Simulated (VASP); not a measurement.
OSZICAR of a VASP run on NaYS₂ (space group R-3m):

OSZICAR:
```
       N       E                     dE             d eps       ncg     rms          rms(c)
DAV:   1     0.189555866769E+03    0.18956E+03   -0.12924E+04  1744   0.129E+03
DAV:   2    -0.886394852176E+01   -0.19842E+03   -0.19097E+03  2028   0.330E+02
DAV:   3    -0.253388802118E+02   -0.16475E+02   -0.16303E+02  2701   0.870E+01
DAV:   4    -0.260979736583E+02   -0.75909E+00   -0.75772E+00  2377   0.154E+01
DAV:   5    -0.261229138891E+02   -0.24940E-01   -0.24933E-01  2530   0.228E+00    0.306E+01
DAV:   6    -0.246179252057E+02    0.15050E+01   -0.39923E+00  1897   0.970E+00    0.228E+01
DAV:   7    -0.246233698777E+02   -0.54447E-02   -0.27317E+00  2537   0.799E+00    0.694E+00
DAV:   8    -0.245368253263E+02    0.86545E-01   -0.90874E-01  1814   0.499E+00    0.169E+00
DAV:   9    -0.245297016354E+02    0.71237E-02   -0.80206E-02  2062   0.146E+00    0.378E-01
DAV:  10    -0.245297512216E+02   -0.49586E-04   -0.60444E-03  2500   0.455E-01    0.184E-01
DAV:  11    -0.245297803906E+02   -0.29169E-04   -0.25965E-04  2376   0.935E-02    0.515E-02
DAV:  12    -0.245297877566E+02   -0.73661E-05   -0.26160E-05  2224   0.322E-02    0.508E-02
DAV:  13    -0.245297903992E+02   -0.26425E-05   -0.11101E-05  2649   0.235E-02    0.178E-02
DAV:  14    -0.245297903301E+02    0.69073E-07   -0.83709E-07  2011   0.664E-03
   1 F= -.24529790E+02 E0= -.24529790E+02  d E =0.000000E+00
```

Which electronic solver shows in the log?

It is blocked Davidson (ALGO = Normal, or the opening steps of other solvers). The INCAR had ALGO = Normal.

Can the final energy be trusted as converged?

The run converged. It stopped with EDIFF = 1E-7, NELM = 100 (PBEsol GGA, plane waves, VASP's PBE PAW potentials (set 64)).

The structure comes from a computed database's NaYS2 entry (R-3m); how it stands against other phases isn't given here. It was relaxed first.
